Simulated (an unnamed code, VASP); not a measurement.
# SiNi4 (Si/Ni(100)) in two plane-wave programs, part 2 of 3

Aim: how closely do two programs agree when they are given the same cell, functional and k mesh? Of the first pair: The structure shown is the start of the unnamed-code relaxation below; VASP solves that cell, so the two are compared at the walk's first step.

VASP 6.6.1 and the unnamed code.

So far: The structure; the unnamed code: relaxation, PBE.

## (3) VASP: single point, PBE, start cell, pair 1

Level of this step: PBE, spin-polarised from a ferromagnetic start; plane waves and PAW (Ni, Si) (VASP).

The same cell, functional, mesh and smearing now go to VASP, with its own data sets.

Lines of VASP's logs that name or quote its potential files are left out.

INCAR reads:

```
SYSTEM = SiNi4
PREC = Accurate
ENCUT = 520
EDIFF = 1E-06
NELM = 200
ISMEAR = -1
SIGMA = 0.1
LREAL = .FALSE.
ALGO = Normal
GGA = PE
NBANDS = 32
ISPIN = 2
MAGMOM = 0.77 0.67 0.53 0.1 -0
LASPH = .TRUE.
LMAXMIX = 4
LORBIT = 11
LWAVE = .FALSE.
LCHARG = .FALSE.
ISIF = 2
LDIPOL = .TRUE.
IDIPOL = 3
DIPOL = 0.5 0.5 0.502
LVHAR = .TRUE.
GGA_COMPAT = .FALSE.
NELMDL = -8
KPAR = 4
```

POSCAR reads:

```
SiNi4
1.0
    2.4890158698      0.0000000000      0.0000000000
    0.0000000000      2.4890158698      0.0000000000
    0.0000000000      0.0000000000     24.8973126539
Ni Si
4 1
Direct
    0.5000000262      0.5000000262      0.3614847966
    0.0000000262      0.0000000262      0.4321751568
    0.5000000262      0.5000000262      0.5037550909
    0.0000000262      0.0000000262      0.5717733957
    0.5000000262      0.5000000262      0.6385152173
```

KPOINTS reads:

```
Automatic mesh
0
Gamma
12 12 1
0 0 0
```

PAW data sets: Ni and Si (PBE family, release 64).

Launch:

```
$ mpirun -np 4 vasp_std
```

Numbers of over 12 decimals in the logs are rounded to 6 here.

What it wrote:

```text
[banner, memory and clock lines left out]
running    4 mpi-ranks, on    1 nodes
 distrk:  each k-point on    1 cores,    4 groups
 distr:  one band on    1 cores,    1 groups

 POSCAR found type information on POSCAR NiSi
 POSCAR found :  2 types and       5 ions
 LDA part: xc-table for (Slater+PW92), standard interpolation
 POSCAR, INCAR and KPOINTS ok, starting setup
 FFT: planning ... GRIDC
 FFT: planning ... GRID_SOFT
 FFT: planning ... GRID
 WAVECAR not read
 entering main loop
       N       E                     dE             d eps       ncg     rms          rms(c)
DAV:   1     0.298003153381E+03    0.29800E+03   -0.18991E+04  3584   0.138E+03
DAV:   2    -0.107740118608E+02   -0.30878E+03   -0.29316E+03  3712   0.310E+02
DAV:   3    -0.306866746850E+02   -0.19913E+02   -0.19365E+02  4192   0.109E+02
DAV:   4    -0.310749509777E+02   -0.38828E+00   -0.38743E+00  4312   0.153E+01
DAV:   5    -0.310876146792E+02   -0.12664E-01   -0.12663E-01  4976   0.206E+00
DAV:   6    -0.310879416413E+02   -0.32696E-03   -0.32696E-03  4816   0.333E-01
DAV:   7    -0.310879593658E+02   -0.17725E-04   -0.17724E-04  5280   0.628E-02
DAV:   8    -0.310879597102E+02   -0.34436E-06   -0.34440E-06  3456   0.784E-03    0.225E+01
DAV:   9    -0.937577333460E+02   -0.62670E+02   -0.29102E+02  5240   0.304E+02    0.742E+01
DAV:  10    -0.374305208934E+02    0.56327E+02   -0.28495E+02  5504   0.992E+01    0.295E+01
DAV:  11    -0.295078861737E+02    0.79226E+01   -0.50678E+01  4704   0.117E+02    0.260E+01
DAV:  12    -0.277351318453E+02    0.17728E+01   -0.14465E+01  4376   0.656E+01    0.120E+01
DAV:  13    -0.295756172544E+02   -0.18405E+01   -0.38976E+01  4288   0.876E+01    0.262E+01
DAV:  14    -0.289495865561E+02    0.62603E+00   -0.22801E+01  4448   0.476E+01    0.263E+01
[...]
DAV:  31    -0.264131504789E+02    0.18175E-02   -0.39492E-04  4208   0.280E-01    0.159E-01
DAV:  32    -0.264148313912E+02   -0.16809E-02   -0.14398E-04  4080   0.100E-01    0.131E-01
DAV:  33    -0.264184423014E+02   -0.36109E-02   -0.20733E-04  3912   0.939E-02    0.873E-02
DAV:  34    -0.264187648624E+02   -0.32256E-03   -0.46043E-05  4360   0.692E-02    0.546E-02
DAV:  35    -0.264192885330E+02   -0.52367E-03   -0.47471E-05  3968   0.572E-02    0.347E-02
DAV:  36    -0.264196690192E+02   -0.38049E-03   -0.52174E-05  3952   0.702E-02    0.278E-02
DAV:  37    -0.264196538245E+02    0.15195E-04   -0.10334E-05  3984   0.328E-02    0.244E-02
DAV:  38    -0.264196539036E+02   -0.79115E-07   -0.38522E-06  3152   0.292E-02
   1 F= -.26419654E+02 E0= -.26304623E+02  d E =-.230062E+00  mag=     1.8337
```

From OUTCAR (step 3):

```text
ion  position               nearest neighbor table
   1  0.500  0.500  0.361-   2 2.49   2 2.49   2 2.49   2 2.49
   2  0.000  0.000  0.432-   1 2.49   1 2.49   1 2.49   1 2.49   3 2.50   3 2.50   3 2.50   3 2.50

  LATTYP: Found a simple tetragonal cell.
 ALAT       =     2.4890158698
 C/A-ratio  =    10.0028742106

 Subroutine GETGRP returns: Found  8 space group operations
 (whereof  8 operations were pure point group operations)

The static configuration has the point symmetry C_4v.

 Found     28 irreducible k-points:

   k-points           NKPTS =     28   k-points in BZ     NKDIM =     28   number of bands    NBANDS=     32

   dimension x,y,z NGX =    20 NGY =   20 NGZ =  192
   dimension x,y,z NGXF=    40 NGYF=   40 NGZF=  384

   ENCUT  =  520.0 eV  38.22 Ry    6.18 a.u.   4.63  4.63 46.29*2*pi/ulx,y,z

   NELECT =      44.0000    total number of electrons

 k-points in reciprocal lattice and weights: Automatic mesh
   0.00000000  0.00000000  0.00000000       0.007
   0.08333333  0.00000000  0.00000000       0.028
   0.16666667  0.00000000  0.00000000       0.028
   0.25000000  0.00000000  0.00000000       0.028
   0.33333333  0.00000000  0.00000000       0.028
   0.41666667  0.00000000  0.00000000       0.028
   0.50000000  0.00000000  0.00000000       0.014
   0.08333333  0.08333333  0.00000000       0.028
   0.16666667  0.08333333  0.00000000       0.056
[...]
0.50000000  0.41666667  0.00000000       0.028
   0.50000000  0.50000000  0.00000000       0.007

 dipolmoment           0.000000      0.000000      0.007251 electrons x Angstroem

 average (electrostatic) potential at core
       1 -90.6113       2 -90.8924       3 -90.8061       4 -91.0873       5 -89.1249

 E-fermi :   0.4479

 spin component 1
 k-point     1 :       0.0000    0.0000    0.0000
  band No.  band energies     occupation
    ...
     21      -0.3091      0.99948
     22      -0.1997      0.99846
     23      -0.0786      0.99486
     24      -0.0786      0.99486
     25      -0.0236      0.99112
     26       1.7709      0.00000
     27       4.7382      0.00000
     28       5.1250      0.00000
     29       5.7528      0.00000
     30       6.6736      0.00000
    ...

 k-point     2 :       0.0833    0.0000    0.0000
  band No.  band energies     occupation
    ...
     21      -0.3917      0.99977
     22      -0.2850      0.99934
     23      -0.0881      0.99532
     24      -0.0187      0.99067
     25       0.2656      0.86086
     26       2.2018      0.00000
     27       4.9079      0.00000
     28       5.3029      0.00000
     29       5.9144      0.00000
     30       6.7780      0.00000
    ...

 k-point     3 :       0.1667    0.0000    0.0000
  band No.  band energies     occupation
    ...
     20      -0.5221      0.99994
     21      -0.4116      0.99981
     22      -0.3916      0.99977
     23      -0.1326      0.99700
     24      -0.0066      0.98949
     25       0.9422      0.00708
     26       3.0763      0.00000
     27       4.3734      0.00000
     28       5.4143      0.00000
     29       5.8362      0.00000
    ...

 k-point     4 :       0.2500    0.0000    0.0000
  band No.  band energies     occupation
    ...
     20      -0.5695      0.99996
     21      -0.4297      0.99985
     22      -0.2151      0.99868
     23      -0.1180      0.99653
     24      -0.0430      0.99267
     25       1.3940      0.00008
     26       2.4834      0.00000
     27       4.2698      0.00000
     28       6.2283      0.00000
     29       6.7181      0.00000
    ...

 k-point     5 :       0.3333    0.0000    0.0000
  band No.  band energies     occupation
    ...
     20      -0.4175      0.99983
     21      -0.3586      0.99969
     22      -0.1391      0.99719
     23      -0.0880      0.99531
     24      -0.0126      0.99009
     25       0.8132      0.02525
     26       2.8491      0.00000
     27       5.2895      0.00000
     28       5.8756      0.00000
     29       7.0416      0.00000
    ...

 k-point     6 :       0.4167    0.0000    0.0000
  band No.  band energies     occupation
    ...
     20      -0.4219      0.99983
     21      -0.1994      0.99846
     22      -0.1037      0.99599
     23      -0.0722      0.99452
     24       0.4009      0.61534
     25       1.0271      0.00304
     26       2.7812      0.00000
     27       4.4693      0.00000
     28       5.1783      0.00000
     29       6.2552      0.00000
    ...

  Total        0.5123890      0.5123890      0.9548341      0.0000000     -0.0000000      0.0000000
  in kB        5.3223399      5.3223399      9.9181502      0.0000000     -0.0000000      0.0000000
  external PRESSURE =       6.8542767 kB  Pullay stress =       0.0000000 kB

  energy-cutoff  :      520.00
  volume of cell :      154.24
      direct lattice vectors                 reciprocal lattice vectors
     2.489015870  0.000000000  0.000000000     0.401765217  0.000000000  0.000000000
     0.000000000  2.489015870  0.000000000     0.000000000  0.401765217  0.000000000
     0.000000000  0.000000000 24.897312654     0.000000000  0.000000000  0.040164977

 POSITION                                       TOTAL-FORCE (eV/Angst)
 -----------------------------------------------------------------------------------
      1.24451      1.24451      9.00000         0.000000     -0.000000      0.351724
      0.00000      0.00000     10.76000         0.000000     -0.000000     -0.269817
      1.24451      1.24451     12.54215         0.000000     -0.000000     -0.763276
      0.00000      0.00000     14.23562         0.000000      0.000000      0.405341
      1.24451      1.24451     15.89731         0.000000     -0.000000      0.276029
 -----------------------------------------------------------------------------------
    total drift:                                0.000000      0.000000      0.000243

  FREE ENERGIE OF THE ION-ELECTRON SYSTEM (eV)
  ---------------------------------------------------
  free  energy   TOTEN  =       -26.4196539036 eV

  energy  without entropy=      -26.1895920793  energy(sigma->0) =      -26.30462299

 vacuum level on the upper side and lower side of the slab         5.570         5.358

 total charge
# of ion       s       p       d       tot
------------------------------------------
    1        0.469   0.336   8.315   9.119
    2        0.489   0.487   8.310   9.286
    3        0.500   0.501   8.343   9.344
    4        0.512   0.591   8.443   9.547
    5        0.777   0.837   0.000   1.613
--------------------------------------------------
tot          2.747   2.751  33.411  38.909

 magnetization (x)
# of ion       s       p       d       tot
------------------------------------------
    1       -0.003  -0.017   0.757   0.737
    2       -0.006  -0.021   0.651   0.624
    3       -0.004  -0.015   0.470   0.451
    4       -0.002  -0.009   0.078   0.067
    5        0.000  -0.002   0.000  -0.002
--------------------------------------------------
tot         -0.015  -0.064   1.955   1.877

[... 6 further parts left out ...]
```

## (4) Differences

Known differences besides the potentials themselves: VASP starts from the moments at which the unnamed code ended; the data sets hold 76 valence electrons in the unnamed code (on its default PAW (the set named soft_2) files) and 44 in VASP; the cutoff is 420 eV in the unnamed code and 520 eV in VASP. Total energies have different zeros and are not compared.

Forces (eV/Å; atoms numbered as in POSCAR):

| atom | unnamed code x, y, z | VASP x, y, z |
| --- | --- | --- |
| Ni1 | 0.000, 0.000, 0.361 | 0.000, 0.000, 0.352 |
| Ni2 | 0.000, 0.000, -0.278 | 0.000, 0.000, -0.270 |
| Ni3 | 0.000, 0.000, -0.785 | 0.000, 0.000, -0.763 |
| Ni4 | 0.000, 0.000, 0.431 | 0.000, 0.000, 0.405 |
| Si5 | 0.000, 0.000, 0.271 | 0.000, 0.000, 0.276 |

The forces differ by 9.5 meV/Å r.m.s., which is 3.6 % of the r.m.s. force of 0.261 eV/Å (both taken over all components). VASP's last cycles still show a density residual of 2e-03, so its state may not be settled. Moments aren't recorded for both runs of this pair, so they may hold unlike magnetic states. Where the cell holds vacuum, a pressure given here is an average over it and none of the material.

## (5) the unnamed code: relaxation, PBE

This run makes the geometry at which the two programs are then compared.

The structure compared here is the end of the unnamed-code relaxation.

This is the run of step 2 again, met here at its other cell.

## (6) VASP: single point, PBE, relaxed atoms in a fixed cell, pair 2

The same cell, functional, mesh and smearing now go to VASP, with its own data sets.

Changes to INCAR since step 3:

```diff
@@ -21,3 +21,3 @@
 IDIPOL = 3
-DIPOL = 0.5 0.5 0.502
+DIPOL = 0.5 0.5 0.503
 LVHAR = .TRUE.
```

POSCAR reads:

```
SiNi4
1.0
    2.4890158698      0.0000000000      0.0000000000
    0.0000000000      2.4890158698      0.0000000000
    0.0000000000      0.0000000000     24.8973126539
Ni Si
4 1
Direct
    0.5000000000      0.5000000000      0.3614847966
    0.0000000000      0.0000000000      0.4321751568
    0.5000000000      0.5000000000      0.5027594072
    0.0000000000      0.0000000000      0.5756484548
    0.5000000000      0.5000000000      0.6437763888
```

KPOINTS is that of step 3.

Launch:

```
$ mpirun -np 4 vasp_std
```

What it wrote:

```text
[... set-up lines as in an earlier step ...]
 entering main loop
       N       E                     dE             d eps       ncg     rms          rms(c)
DAV:   1     0.296660123251E+03    0.29666E+03   -0.18956E+04  3584   0.138E+03
DAV:   2    -0.111012342987E+02   -0.30776E+03   -0.29226E+03  3704   0.310E+02
DAV:   3    -0.307018859996E+02   -0.19601E+02   -0.19072E+02  4216   0.108E+02
DAV:   4    -0.310796542101E+02   -0.37777E+00   -0.37705E+00  4264   0.150E+01
[...]
DAV:  42    -0.264640892383E+02   -0.13223E-04   -0.27755E-07  2584   0.227E-03    0.183E-03
DAV:  43    -0.264640921244E+02   -0.28862E-05   -0.84591E-08  2544   0.227E-03    0.117E-03
DAV:  44    -0.264640926945E+02   -0.57008E-06   -0.42353E-08  2512   0.188E-03
   1 F= -.26464093E+02 E0= -.26347558E+02  d E =-.233069E+00  mag=     1.8963
```

Hardware: 4 MPI ranks of AMD EPYC 7R13 (Zen 3), shared host.

OUTCAR, selected parts (step 6):

```text
  Total       -0.5052231     -0.5052231     -0.6059473      0.0000000      0.0000000      0.0000000
  in kB       -5.2479048     -5.2479048     -6.2941578      0.0000000      0.0000000      0.0000000
  external PRESSURE =      -5.5966558 kB  Pullay stress =       0.0000000 kB

 POSITION                                       TOTAL-FORCE (eV/Angst)
 -----------------------------------------------------------------------------------
      1.24451      1.24451      9.00000        -0.000000      0.000000      0.333150
      0.00000      0.00000     10.76000         0.000000      0.000000     -0.332746
      1.24451      1.24451     12.51736         0.000000     -0.000000      0.008513
      0.00000      0.00000     14.33210         0.000000      0.000000     -0.015785
      1.24451      1.24451     16.02830         0.000000     -0.000000      0.006868
 -----------------------------------------------------------------------------------
    total drift:                               -0.000000      0.000000     -0.000046

  FREE ENERGIE OF THE ION-ELECTRON SYSTEM (eV)
  ---------------------------------------------------
  free  energy   TOTEN  =       -26.4640926945 eV

  energy  without entropy=      -26.2310234396  energy(sigma->0) =      -26.34755807

 magnetization (x)
# of ion       s       p       d       tot
------------------------------------------
    1       -0.003  -0.017   0.754   0.734
    2       -0.006  -0.022   0.656   0.628
    3       -0.004  -0.016   0.517   0.497
    4       -0.002  -0.009   0.097   0.086
    5        0.000  -0.001   0.000  -0.001
--------------------------------------------------
tot         -0.015  -0.065   2.024   1.944

[... 2 parts as in an earlier step ...]

[... 1 further part left out ...]
[key lines of the parts left out:]
E-fermi :   0.4684
```

## (7) Comparison

What differs besides the data sets and the points named for the pairs above, as far as they apply: the data sets hold 76 valence electrons in the unnamed code (on its default PAW (the set named soft_2) files) and 44 in VASP; site moments are counted in spheres of each program's own size. Total energies have different zeros and are not compared.

Compared:

| quantity | unnamed code | VASP | difference |
| --- | --- | --- | --- |
| total moment (μB) | 1.95 | 1.90 | +0.05 |
| moment on Ni1 (μB) | 0.77 | 0.73 | +0.03 |
| moment on Ni2 (μB) | 0.67 | 0.63 | +0.04 |
| moment on Ni3 (μB) | 0.53 | 0.50 | +0.03 |
| moment on Ni4 (μB) | 0.10 | 0.09 | +0.02 |
| work function, lower of the two faces (eV) | 4.90 | 4.88 | +0.02 |
| work function, higher of the two faces (eV) | 5.09 | 5.09 | 0.00 |

Forces (eV/Å; atoms numbered as in POSCAR):

| atom | unnamed code x, y, z | VASP x, y, z |
| --- | --- | --- |
| Ni1 | 0.000, 0.000, 0.341 | 0.000, 0.000, 0.333 |
| Ni2 | 0.000, 0.000, -0.341 | 0.000, 0.000, -0.333 |
| Ni3 | 0.000, 0.000, 0.000 | 0.000, 0.000, 0.009 |
| Ni4 | 0.000, 0.000, 0.000 | 0.000, 0.000, -0.016 |
| Si5 | 0.000, 0.000, -0.001 | 0.000, 0.000, 0.007 |

The forces differ by 5.9 meV/Å r.m.s., which is 4.8 % of the r.m.s. force of 0.122 eV/Å (both taken over all components). Where the cell holds vacuum, a pressure given here is an average over it and none of the material.

## (8) the unnamed code: relaxation, PBE

This run makes the geometry at which the two programs are then compared. This pair takes another composition, SiNi16, with 17 atoms.

The structure compared here is the end of the unnamed-code relaxation.

input.yaml reads:

```yaml
crystal:
  lattice:
    - [4.9780317396, 0.0, 0.0]
    - [0.0, 4.9780317396, 0.0]
    - [0.0, 0.0, 24.8973126539]
  atoms:
    - { symbol: Ni, position: [0.25, 0.25, 0.3614847966], spin: 0.76 }
    - { symbol: Ni, position: [0.0, 0.0, 0.4321751568], spin: 0.69 }
    - { symbol: Ni, position: [0.25, 0.25, 0.5037551102], spin: 0.7 }
    - { symbol: Ni, position: [0.0, 0.0, 0.5717733824], spin: 0.76 }
    - { symbol: Ni, position: [0.25, 0.75, 0.3614847966], spin: 0.76 }
    - { symbol: Ni, position: [0.0, 0.5, 0.4321751568], spin: 0.69 }
    - { symbol: Ni, position: [0.25, 0.75, 0.5037551102], spin: 0.7 }
    - { symbol: Ni, position: [0.0, 0.5, 0.5717733824], spin: 0.76 }
    - { symbol: Ni, position: [0.75, 0.25, 0.3614847966], spin: 0.76 }
    - { symbol: Ni, position: [0.5, 0.0, 0.4321751568], spin: 0.69 }
    - { symbol: Ni, position: [0.75, 0.25, 0.5037551102], spin: 0.7 }
    - { symbol: Ni, position: [0.5, 0.0, 0.5717733824], spin: 0.76 }
    - { symbol: Ni, position: [0.75, 0.75, 0.3614847966], spin: 0.76 }
    - { symbol: Ni, position: [0.5, 0.5, 0.4321751568], spin: 0.69 }
    - { symbol: Ni, position: [0.75, 0.75, 0.5037551102], spin: 0.7 }
    - { symbol: Ni, position: [0.5, 0.5, 0.5717733824], spin: 0.76 }
    - { symbol: Si, position: [0.25, 0.25, 0.6385152034] }
magnetization:
  spin_polarized: true
kpoints:
  mp_grid: { grid: [6, 6, 1] }
hamiltonian:
  xc: pbe
scf:
  occupations: { method: fermi_dirac, width: 0.1 }
  convergence: { dr2_threshold: 1.0e-08 }
efield:
  axis: 3
  dipole_correction: true
  ramp_position: 0.97
  ramp_width: 0.06
relax:
  f_tol: 0.02
  max_steps: 60
  constraints: [{ sites: [0, 1, 4, 5, 8, 9, 12, 13] }]
output:
  dos: { projected: true, e_range: [-8, 4] }
  write_potential: true
  write_density: true
  volumetric_format: npy
  elf: true
```

Launch:

```
$ dft run input.yaml --threads 8 --pin off --max-ram 16384MiB --backend cpu --events-out ev --progress --plain --runs-dir out
```

What it wrote:

```text
[...]
Crystal: 17 atoms, lattice volume = 616.975 Å³
Basis set: ecut = 420 eV, 12127 PW (Γ), exchange–correlation on 72×72×360 points (8 copies of the dense FFT grid, shifted against one another)
Bands: 183, of which v1, the nominal top of the filled ones, is band 146 counted from 1 (145 counted from 0)
Symmetry: 8 space group operations
k-points: 10 of 36
[...]
Starting moments: Σ|m| = 11.64 μB on 16 of 17 sites
[...]
- { symbol: Ni, position: [0.25, 0.25, 0.503744] }
    - { symbol: Ni, position: [-0.00612025, -0.00612025, 0.573460] }
    - { symbol: Ni, position: [0.25, 0.750000, 0.3614847966] }
    - { symbol: Ni, position: [0.0, 0.5, 0.432175] }
    - { symbol: Ni, position: [0.25, 0.750000, 0.503652] }
    - { symbol: Ni, position: [-0.00612025, 0.506120, 0.573460] }
[...]
- { symbol: Ni, position: [0.750000, 0.750000, 0.3614847966] }
    - { symbol: Ni, position: [0.5, 0.5, 0.432175] }
    - { symbol: Ni, position: [0.750000, 0.750000, 0.501673] }
    - { symbol: Ni, position: [0.506120, 0.506120, 0.573460] }
    - { symbol: Si, position: [0.25, 0.25, 0.626622] }
```

Wall time 4.4 min (8 threads of Arm Neoverse V2, shared host); peak memory 5.5 GiB.

[end of part 2 of 3]

[Lines on the potential files, build, host, timing and source positions are cut from VASP's logs without a mark.]

[Logs are printed without paths, hosts, clocks, repeated set-up lines and the standing remarks that a program may print on its own settings, such as how far it seeks lower states.]

[Hosts, paths, dates, database ids (printed as entryN), source tags and the programs' standing remarks are cut or masked in the printed files.]

[VASP runs that did not converge can be left out without a line of their own.]
